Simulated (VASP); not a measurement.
Here is the system:

```xyz
3
Lattice="1.8516 -3.2070 0.0000 1.8516 3.2070 0.0000 0.0000 0.0000 7.7040" Properties=species:S:1:pos:R:3 pbc="T T T"
Pt     0.0000     0.0000     0.0000
Se     1.8516     1.0690     1.2789
Se     1.8516    -1.0690     6.4252
```

All values below come from RPBE GGA, VASP's PBE PAW potentials (set 64) (plane waves; VASP 6.6.1). Run with 520 eV cut-off, 7×7×3 Γ-centred mesh, Gaussian smearing of 0.050 eV, potentials Pt Se.

Without a dispersion term in the relaxation, distances and binding between the weakly bound layers, chains or molecules are unreliable, and so is what depends on them.

The ions and cell shape at fixed volume are relaxed. Give the cell that the relaxation ends in.

```xyz
3
Lattice="1.8873 -3.2689 0.0000 1.8873 3.2689 0.0000 0.0000 0.0000 7.4152" Properties=species:S:1:pos:R:3 pbc="T T T"
Pt     0.0000     0.0000     7.4152
Se     1.8873     1.0896     1.3097
Se     1.8873    -1.0896     6.1055
```
Space group P-3m1 (164), at a tolerance of 0.03 Å.

How much energy does the relaxation gain?

The energy (σ→0) changes by -28.2 meV/atom, in 6 ionic steps.

| step | E(σ→0) (eV) | max force (eV/Å) | pressure (GPa) | volume (Å³) |
|---|---|---|---|---|
| 1 | -13.0285 | 0.851 | 5.01 | 91.49 |
| 2 | -13.0877 | 0.375 | 2.68 | 91.49 |
| 3 | -13.1074 | 0.146 | 0.10 | 91.49 |
| 4 | -13.1079 | 0.084 | 0.41 | 91.49 |
| 5 | -13.1119 | 0.035 | 0.26 | 91.49 |
| 6 | -13.1129 | 0.004 | 0.13 | 91.49 |

The compound is PtSe2 in the 1T layered structure. This cell is one point of a volume scan, at 0.94 of the reference volume. Symmetry was kept, so distortions that lower it aren't found.
